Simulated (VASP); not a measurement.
Consider the following.

```
Na2S
1.0
    0.00000     2.93294     2.93294
    2.93294     0.00000     2.93294
    2.93294     2.93294     0.00000
Na S
2 1
Direct
  0.25000   0.25000   0.25000
  0.75000   0.75000   0.75000
  0.00000   0.00000   0.00000
```

The numbers are results of PBE GGA, VASP's PBE PAW potentials (set 64) (plane waves; VASP), not measurements. Run with 500 eV cut-off, 7×7×7 Γ-centred mesh, Gaussian smearing of 0.050 eV, potentials Na_pv S.

Energy and stress use the plane-wave basis of the starting cell, which is already compressed, to about 20 GPa.

**Question.** The ions, cell shape and volume at an external pressure of 30.0 GPa are relaxed. Give the cell that the relaxation ends in.

**Answer.** 
```
Na2S
1.0
    0.00000     2.85213     2.85213
    2.85213     0.00000     2.85213
    2.85213     2.85213     0.00000
Na S
2 1
Direct
  0.25000   0.25000   0.25000
  0.75000   0.75000   0.75000
  0.00000   0.00000   0.00000
```
Space group Fm-3m (225), at a tolerance of 0.03 Å.

**Question.** How do energy and volume change from the first to the last step?

**Answer.** The energy (σ→0) changes by +207.7 meV/atom and the volume by -8.0 %, in 3 ionic steps.

The compound is Na2S in the antifluorite structure. This run relaxes it under an external pressure of 30 GPa, where real Na2S takes denser structures. Symmetry was kept, so distortions that lower it aren't found.
